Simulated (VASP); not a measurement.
Computed with PBE GGA, VASP's PBE PAW potentials (set 64) (plane waves; VASP 6.6.1).

The input files of a VASP run:

File POSCAR:
```
SnTe
1
    0.0000000000     2.8561970222     2.8561970222
    2.8561970222     0.0000000000     2.8561970222
    2.8561970222     2.8561970222     0.0000000000
Sn Te
1 1
Direct
  0.0000000000   0.0000000000   0.0000000000
  0.5000000000   0.5000000000   0.5000000000
```

**KPOINTS**
```
kpoints
0
G
  11 11 11
0 0 0
```

**INCAR**
```
SYSTEM = SnTe
PREC = Accurate; ENCUT = 500; LREAL = .FALSE.
LASPH = .TRUE.
EDIFF = 1E-6; NELM = 100; ALGO = Normal
LMAXMIX = 4
ISMEAR = 1; SIGMA = 0.1
GGA = PE
IBRION = 2; NSW = 40; ISIF = 3
EDIFFG = -0.02; PSTRESS = 450
LWAVE = .FALSE.; LCHARG = .FALSE.
```

POTCAR, in this order: Sn_d Te (PBE.64 set). Program: vasp_std.

Energy and stress use the plane-wave basis of the starting cell. Unless said otherwise, spin-orbit coupling is left out, though it shifts the bands of the heavy elements here.

Question: What does the run give for the energy per atom (σ→0), volume per atom, band gap (on the k-mesh)?

Answer: 
```
Property                                                    Result
------------------------  ----------------------------------------
energy per atom (σ→0)                           -259.0 kJ/mol-atom
band gap (on the k-mesh)  none (metal, semimetal or under 0.01 eV)
volume per atom                                      21.39 Å³/atom
```

**OSZICAR**
```
...
   4 F= 0.66451774E+01 E0= 0.66453891E+01  d E =-.194597E+00
       N       E                     dE             d eps       ncg     rms          rms(c)
DAV:   1    -0.537013392149E+01    0.20662E-01   -0.10822E-02  2030   0.205E+00    0.144E-01
DAV:   2    -0.536973060925E+01    0.40331E-03   -0.67222E-04  1952   0.564E-01    0.571E-02
DAV:   3    -0.536963178447E+01    0.98825E-04   -0.23925E-04  1946   0.304E-01    0.107E-02
DAV:   4    -0.536963049848E+01    0.12860E-05   -0.12026E-05  1942   0.328E-02    0.120E-02
DAV:   5    -0.536963082628E+01   -0.32780E-06   -0.41405E-07   814   0.840E-03
   5 F= 0.66450873E+01 E0= 0.66453139E+01  d E =-.194687E+00
```

The compound is SnTe in the rock salt structure, which distorts at low temperature. This run relaxes it under an external pressure of 45 GPa, where rock salt is hypothetical: real SnTe has by then changed to other, denser structures. F and E0 in OSZICAR include the pressure-volume term, and the energy per atom in the answer doesn't. Symmetry was kept, so distortions that lower it aren't found.
